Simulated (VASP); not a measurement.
# InSe: formation energy of a vacancy on the In site, part 5 of 9

Wanted: what a vacancy on the In site costs in InSe and how the lattice relaxes round it. The start is a cell from a database of measured crystal structures.

VASP 6.6.1, plane waves and PAW; the level of theory is named at each step.

So far. Step 5 (Reference In): The run ended after 8 ionic steps, 0.002 eV below its first step, once forces and stress met EDIFFG = -0.02. Step 5 (Reference In): Energy at zero smearing: -2.97124 eV.

The database entry behind the starting cell differs from later determinations by our own check (c about 1.7 % long), so it need not match the best structure at ambient conditions.

## 6. Reference Se

This step: PBEsol; plane waves and PAW (Se) (VASP 6.6.1).

System of this step: Se. It takes space group P3_121 (No. 152, trigonal). The conventional cell has a = 4.505 Å, b = 4.505 Å, c = 4.979 Å, α = 90.00°, β = 90.00°, γ = 120.00°. Nearest to Se lie 2 Se at 2.38 Å.

Se is not exchanged here; its energy serves the host's formation enthalpy.

Contents of INCAR:

```
SYSTEM = Se
PREC = Normal
ENCUT = 300
EDIFF = 1E-05
NELM = 120
ISMEAR = 0
SIGMA = 0.1
LREAL = Auto
ALGO = Fast
GGA = PS
NBANDS = 15
LORBIT = 11
LWAVE = .FALSE.
LCHARG = .FALSE.
KPAR = 4
IBRION = 2
NSW = 25
ISIF = 3
EDIFFG = -0.02
POTIM = 0.4
```

Contents of POSCAR:

```
Se
1.0
    4.5048207049      0.0000000000      0.0000000000
   -2.2524103524      3.9012891699      0.0000000000
    0.0000000000      0.0000000000      4.9787963167
Se
3
Direct
    0.2178929800      0.0000000000      0.3333333300
    0.0000000000      0.2178929800      0.6666666700
    0.7821070200      0.7821070200      0.0000000000
```

Contents of KPOINTS:

```
Automatic mesh
0
Gamma
7 7 6
0 0 0
```

The projector-augmented-wave data sets are Se (PBE family, release 64).

On the command line:

```sh
> mpirun -np 4 vasp_std
```

The log of the run:

```text
[banner, memory and clock lines left out]
running    4 mpi-ranks, on    1 nodes
 distrk:  each k-point on    1 cores,    4 groups
 distr:  one band on    1 cores,    1 groups

 POSCAR found type information on POSCAR Se
 POSCAR found :  1 types and       3 ions
 [... a notice as in an earlier step ...]

 [... a notice as in an earlier step ...]

 LDA part: xc-table for (Slater+PW92), standard interpolation
 POSCAR, INCAR and KPOINTS ok, starting setup
 FFT: planning ... GRIDC
 FFT: planning ... GRID_SOFT
 FFT: planning ... GRID
 WAVECAR not read
 entering main loop
       N       E                     dE             d eps       ncg     rms          rms(c)
DAV:   1     0.613584892482E+02    0.61358E+02   -0.52524E+03  1200   0.637E+02
DAV:   2    -0.772800234982E+01   -0.69086E+02   -0.66274E+02  1613   0.136E+02
DAV:   3    -0.115202390360E+02   -0.37922E+01   -0.37810E+01  1410   0.368E+01
DAV:   4    -0.115448072236E+02   -0.24568E-01   -0.24562E-01  1613   0.353E+00
DAV:   5    -0.115450035490E+02   -0.19633E-03   -0.19632E-03  1452   0.298E-01    0.681E+00
RMM:   6    -0.114564767546E+02    0.88527E-01   -0.38551E-02  1200   0.115E+00    0.408E+00
RMM:   7    -0.114231649150E+02    0.33312E-01   -0.78311E-02  1222   0.178E+00    0.202E-01
RMM:   8    -0.114224961943E+02    0.66872E-03   -0.63991E-03  1200   0.551E-01    0.487E-02
RMM:   9    -0.114225660955E+02   -0.69901E-04   -0.52786E-04  1200   0.170E-01    0.362E-02
RMM:  10    -0.114225809828E+02   -0.14887E-04   -0.83494E-05  1187   0.655E-02    0.128E-02
RMM:  11    -0.114225816683E+02   -0.68543E-06   -0.22039E-05   908   0.303E-02
   1 F= -.11422582E+02 E0= -.11422582E+02  d E =-.114226E+02
 curvature:   0.00 expect dE= 0.000E+00 dE for cont linesearch  0.000E+00
 trial: gam= 0.00000 g(F)=  0.449E-02 g(S)=  0.700E-02 ort = 0.000E+00 (trialstep = 0.100E+01)
 search vector abs. value=  0.115E-01
 bond charge predicted
       N       E                     dE             d eps       ncg     rms          rms(c)
DAV:   1    -0.114478606492E+02   -0.25280E-01   -0.53147E-01  1228   0.391E+00    0.511E-01
RMM:   2    -0.114372137248E+02    0.10647E-01   -0.19674E-02  1200   0.815E-01    0.267E-01
RMM:   3    -0.114337345035E+02    0.34792E-02   -0.12897E-02  1200   0.586E-01    0.862E-02
RMM:   4    -0.114338227998E+02   -0.88296E-04   -0.84865E-04  1200   0.198E-01    0.563E-02
RMM:   5    -0.114338424278E+02   -0.19628E-04   -0.14594E-04  1200   0.755E-02    0.247E-02
RMM:   6    -0.114338453834E+02   -0.29556E-05   -0.19496E-05   910   0.299E-02
   2 F= -.11433845E+02 E0= -.11433845E+02  d E =-.112637E-01
[... from here on, the cycles between the ionic steps are left out ...]
   3 F= -.11463797E+02 E0= -.11463797E+02  d E =-.412156E-01
   4 F= -.11490671E+02 E0= -.11490671E+02  d E =-.680895E-01
   5 F= -.11494174E+02 E0= -.11494174E+02  d E =-.350280E-02
   6 F= -.11503655E+02 E0= -.11503655E+02  d E =-.129834E-01
   7 F= -.11518061E+02 E0= -.11518061E+02  d E =-.273899E-01
   8 F= -.11530081E+02 E0= -.11530081E+02  d E =-.394097E-01
   9 F= -.11536756E+02 E0= -.11536756E+02  d E =-.667540E-02
  10 F= -.11543516E+02 E0= -.11543516E+02  d E =-.134353E-01
  11 F= -.11543514E+02 E0= -.11543514E+02  d E =-.134333E-01
  12 F= -.11543526E+02 E0= -.11543526E+02  d E =-.134450E-01
  13 F= -.11544359E+02 E0= -.11544359E+02  d E =-.833019E-03
  14 F= -.11546429E+02 E0= -.11546429E+02  d E =-.290353E-02
  15 F= -.11548648E+02 E0= -.11548648E+02  d E =-.512250E-02
  16 F= -.11548809E+02 E0= -.11548809E+02  d E =-.528268E-02
  17 F= -.11549054E+02 E0= -.11549054E+02  d E =-.245602E-03
  18 F= -.11549136E+02 E0= -.11549136E+02  d E =-.327749E-03
  19 F= -.11549274E+02 E0= -.11549274E+02  d E =-.137622E-03
  20 F= -.11549611E+02 E0= -.11549611E+02  d E =-.475231E-03
 curvature:  -2.13 expect dE=-0.603E-03 dE for cont linesearch -0.188E-03
 ZBRENT: increasing intervall
 opt :   2.7620  next Energy=   -11.550046 (dE=-0.910E-03)
 bond charge predicted
       N       E                     dE             d eps       ncg     rms          rms(c)
DAV:   1    -0.115529188866E+02   -0.33093E-02   -0.18157E-01  1228   0.235E+00    0.279E-01
RMM:   2    -0.115507600041E+02    0.21589E-02   -0.70653E-03  1200   0.520E-01    0.145E-01
RMM:   3    -0.115498797213E+02    0.88028E-03   -0.25886E-03  1200   0.285E-01    0.545E-02
RMM:   4    -0.115498875772E+02   -0.78559E-05   -0.27946E-04  1200   0.108E-01    0.297E-02
RMM:   5    -0.115498915637E+02   -0.39865E-05   -0.25034E-05   942   0.335E-02
  21 F= -.11549892E+02 E0= -.11549892E+02  d E =-.755314E-03
 curvature:  -4.92 expect dE=-0.148E-03 dE for cont linesearch -0.236E-05
 trial: gam=-0.07001 g(F)=  0.588E-05 g(S)=  0.242E-04 ort = 0.279E-04 (trialstep = 0.773E+00)
 search vector abs. value=  0.341E-04
 reached required accuracy - stopping structural energy minimisation
```

It took 33 s on 4 MPI ranks of AMD EPYC 7R43, shared host; peak memory 0.52 GiB.

Parts of OUTCAR (step 6):

```text
   k-points           NKPTS =     40   k-points in BZ     NKDIM =     40   number of bands    NBANDS=     15

   ENCUT  =  300.0 eV  22.05 Ry    4.70 a.u.   6.36  6.36  7.03*2*pi/ulx,y,z

   NELECT =      18.0000    total number of electrons

 E-fermi :   4.1844

 k-point     1 :       0.0000    0.0000    0.0000
  band No.  band energies     occupation
    ...
      5       0.3860      2.00000
      6       0.3860      2.00000
      7       1.9237      2.00000
      8       1.9237      2.00000
      9       3.2489      2.00000
     10       5.1990      0.00000
     11       5.1990      0.00000
     12       5.8470      0.00000
     13      10.0529      0.00000
     14      10.0529      0.00000
    ...

  Total        0.0003507      0.0003507     -0.0433559      0.0000000      0.0000000      0.0000000
  in kB        0.0078093      0.0078093     -0.9655186      0.0000000      0.0000000      0.0000000
  external PRESSURE =      -0.3166333 kB  Pullay stress =       0.0000000 kB

 POSITION                                       TOTAL-FORCE (eV/Angst)
 -----------------------------------------------------------------------------------
      1.00554     -0.00000      1.71563         0.007128     -0.000000      0.000000
      3.51478      0.87082      3.43125        -0.003564      0.006173     -0.000000
      1.50601      2.60848     -0.00000        -0.003564     -0.006173      0.000000
 -----------------------------------------------------------------------------------
    total drift:                                0.000002     -0.000005      0.000000

  FREE ENERGIE OF THE ION-ELECTRON SYSTEM (eV)
  ---------------------------------------------------
  free  energy   TOTEN  =       -11.5498915637 eV

  energy  without entropy=      -11.5498915637  energy(sigma->0) =      -11.54989156

[... 1 part as in an earlier step ...]

[... 15 further parts left out ...]
```

CONTCAR:

```
Se
   1.00000000000000
     4.0175528271658179   -0.0000000000059703    0.0000000000000000
    -2.0087764135434885    3.4793028093488729   -0.0000000000000001
     0.0000000000000000    0.0000000000000000    5.1468776978856132
  Se
     3
Direct
     0.2502858240630764    0.0000000000000167    0.3333333300000021
     0.9999999999999972    0.2502858240630378    0.6666666699999979
     0.7497141759369261    0.7497141759369452    0.0000000000000000
```

After so large a change of volume the plane waves of the start cell no longer fit, so the final stress carries a basis-set error. The run keeps the 6 symmetry operations of its start, so it cannot find a distortion of lower symmetry.

Relaxation path:

```csv
step,energy less that of the first step (eV),largest force (eV/Å),pressure (GPa),volume (Å³)
1,0.0000,0.1970,-0.69,87.50
2,-0.0113,0.2192,-0.54,86.23
3,-0.0412,0.3040,0.13,82.49
4,-0.0681,0.4987,2.36,75.29
5,-0.0716,0.4769,2.30,75.07
6,-0.0811,0.4110,2.13,74.42
7,-0.0955,0.2954,2.01,73.13
8,-0.1075,0.1190,1.97,70.55
9,-0.1142,0.0677,1.34,71.23
10,-0.1209,0.0544,0.00,72.85
11,-0.1209,0.0648,-0.17,73.00
12,-0.1209,0.0618,-0.14,72.96
13,-0.1218,0.0519,-0.13,72.94
14,-0.1238,0.0243,-0.09,72.90
15,-0.1261,0.0279,0.00,72.80
16,-0.1262,0.0472,0.02,72.77
17,-0.1265,0.0265,-0.12,72.78
18,-0.1266,0.0055,-0.27,72.80
19,-0.1267,0.0066,-0.24,72.72
20,-0.1270,0.0071,-0.19,72.46
21,-0.1273,0.0071,-0.03,71.94
```

```csv
"conventional cell, symmetrised",before,after,change
a (Å),4.505,4.018,-10.8 %
b (Å),4.505,4.018,-10.8 %
c (Å),4.979,5.147,+3.4 %
volume (Å³/atom),29.17,23.98,-17.8 %
```

The atoms that moved most (Å, as changes of fractional coordinates times the final cell):

```csv
atom,dx,dy,dz,length
Se3,-0.065,-0.113,0.000,0.130
Se1,0.130,0.000,0.000,0.130
Se2,-0.065,0.113,0.000,0.130
```

Final coordinates:

```
Se
1.0
     4.01755    0.00000    0.00000
    -2.00878    3.47930    0.00000
     0.00000    0.00000    5.14688
Se
3
Direct
  0.25029 0.00000 0.33333
  0.00000 0.25029 0.66667
  0.74971 0.74971 0.00000
```

Numbers from this step:

| Property | Result |
| --- | --- |
| electronic cycles | 108 |
| electrons | 18 |
| free energy (TOTEN) | -11.55 eV |
| Fermi energy | 4.184 eV |
| labelled metallic, from the levels on this mesh | no |
| gap on the k-mesh | 0.8807 eV |
| least direct gap on the k-mesh | 1.069 eV |

The run ended after 21 ionic steps, 0.127 eV below its first step, once forces and stress met EDIFFG = -0.02.

Energy at zero smearing: -11.54989 eV.

[end of part 5 of 9]

[Lines on the potential files, build, host, timing and source positions are cut from VASP's logs without a mark.]

[Logs are printed without paths, hosts, clocks, repeated set-up lines and the standing remarks that a program may print on its own settings, such as how far it seeks lower states.]

[Hosts, paths, dates, database ids (printed as entryN), source tags and the programs' standing remarks are cut or masked in the printed files.]

[In band tables of VASP the shares of atoms and orbitals are scaled to a sum of 1 inside the atoms' spheres.]

[Runs that stopped without an error message from VASP are left out.]
